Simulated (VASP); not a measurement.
OSZICAR of a VASP run on NaCl (rock salt):

### OSZICAR
```
       N       E                     dE             d eps       ncg     rms          rms(c)
DAV:   1     0.889430989775E+02    0.88943E+02   -0.71211E+03  1318   0.121E+03
DAV:   2     0.516814066563E+00   -0.88426E+02   -0.82835E+02  1514   0.262E+02
DAV:   3    -0.682619031716E+01   -0.73430E+01   -0.73025E+01  1579   0.769E+01
DAV:   4    -0.697292077807E+01   -0.14673E+00   -0.14660E+00  1462   0.120E+01
DAV:   5    -0.697641034148E+01   -0.34896E-02   -0.34893E-02  1721   0.181E+00    0.214E+00
DAV:   6    -0.678201448610E+01    0.19440E+00   -0.39322E-01  1499   0.418E+00    0.162E+00
DAV:   7    -0.677023594226E+01    0.11779E-01   -0.92080E-02  1578   0.203E+00    0.108E+00
DAV:   8    -0.677600249309E+01   -0.57666E-02   -0.98149E-03  1352   0.106E+00    0.248E-01
DAV:   9    -0.677594560616E+01    0.56887E-04   -0.19602E-04  1595   0.136E-01    0.135E-01
DAV:  10    -0.677609703586E+01   -0.15143E-03   -0.32831E-04  1367   0.162E-01    0.509E-02
DAV:  11    -0.677608908597E+01    0.79499E-05   -0.19398E-05  1526   0.441E-02    0.968E-03
DAV:  12    -0.677608949772E+01   -0.41175E-06   -0.15756E-06  1394   0.136E-02    0.119E-03
DAV:  13    -0.677608990967E+01   -0.41196E-06   -0.24177E-07  1400   0.378E-03    0.214E-03
DAV:  14    -0.677608975485E+01    0.15482E-06   -0.31412E-08   901   0.111E-03    0.399E-04
DAV:  15    -0.677608975781E+01   -0.29572E-08   -0.15802E-09   763   0.489E-04
   1 F= -.67760898E+01 E0= -.67760898E+01  d E =-.528019E-21
```

### Question
Which electronic solver shows in the log?

### Answer
It is blocked Davidson (ALGO = Normal, or the opening steps of other solvers). The INCAR had ALGO = Normal.

### Question
Can the final energy be trusted as converged?

### Answer
The calculation finished and met its thresholds. It stopped with EDIFF = 1E-7, NELM = 100 (PBE GGA, plane waves, VASP's PBE PAW potentials (set 64)).

The compound is NaCl in the rock salt structure. This cell was strained or had an atom moved on purpose.
